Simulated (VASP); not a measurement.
# NaCl: screened Coulomb integrals of an active space by constrained RPA

NaCl, molecule in box, 2 atoms in the cell.

| Functional | Screened Coulomb integral, mean over all pairs of target states (eV) | Bare Coulomb integral, mean over all pairs (eV) | Screened exchange between different states, mean (eV) | Bare exchange between different states, mean (eV) | Time (s) |
|---|---|---|---|---|---|
| LDA | 5.89 | 8.31 | 0.05 | 0.06 | 46 |
| PBE | 5.80 | 8.30 | 0.04 | 0.06 | 50 |
| r2SCAN | 6.22 | 8.28 | 0.04 | 0.05 | 94 |
| PBE0 | 6.57 | 8.23 | 0.04 | 0.05 | 60 |
| HSE06 | 6.32 | 8.25 | 0.04 | 0.05 | 73 |

Limits: the cutoff lies under the usual one of these potentials, so the numbers hold a basis-set error; state 2 reaches far out, so the box's size bears on the integrals with it; the molecule sits in a small periodic box, and no larger one was tried.

## Input of the first row

INCAR.step1:
```
ALGO = Normal ; EDIFF = 1E-7
ENCUT = 350 ; GGA = CA
ISMEAR = -1 ; LASPH = True
LCHARG = False ; LWAVE = True
NELM = 150 ; PREC = Accurate
SIGMA = 0.02
```

INCAR.step2, as INCAR.step1 but for:
```
- ALGO = Normal
- NELM = 150
+ ALGO = Exact
+ LOPTICS = True
+ NBANDS = 128
+ NELM = 1
```

INCAR.step3:
```
ALGO = CRPA ; ENCUT = 350
ENCUTGW = 90 ; GGA = CA
ISMEAR = -1 ; LASPH = True
LCHARG = False ; LOCALIZED_BASIS = BLOCH
LWAVE = False ; NBANDS = 128
NCRPA_BANDS = 8 9 ; NTARGET_STATES = 8 9
PREC = Accurate ; PRECFOCK = Fast
SIGMA = 0.02
```

KPOINTS:
```
k-points
0
Gamma
  1 1 1
```

POSCAR:
```
NaCl
1.0
    7.0100000000      0.0000000000      0.0000000000
    0.0000000000      5.6700000000      0.0000000000
    0.0000000000      0.0000000000      6.0400000000
Na Cl
1 1
Direct
    0.3567261000      0.5589329800      0.4140728400
    0.6432739000      0.4410670200      0.5859271600
```

Commands (each step's output is kept before the next begins):
```
cat potpaw_LDA.64/Na_sv_GW/POTCAR potpaw_LDA.64/Cl_GW/POTCAR > POTCAR
cp INCAR.step1 INCAR
mpirun -np 4 vasp_std > vasp.out
cp INCAR.step2 INCAR
mpirun -np 4 vasp_std > vasp.out
cp INCAR.step3 INCAR
mpirun -np 4 vasp_std > vasp.out
```

Changes of the last row against the first:
```
(all steps)
- GGA = CA
+ GGA = PE
+ LHFCALC = True
+ HFSCREEN = 0.2
- cat potpaw_LDA.64/Na_sv_GW/POTCAR potpaw_LDA.64/Cl_GW/POTCAR > POTCAR
+ cat potpaw_PBE.64/Na_sv_GW/POTCAR potpaw_PBE.64/Cl_GW/POTCAR > POTCAR
```

VASP 6.6.1 took 46 s on 4 cores (Intel Xeon Platinum 8488C (Sapphire Rapids)), a shared host.
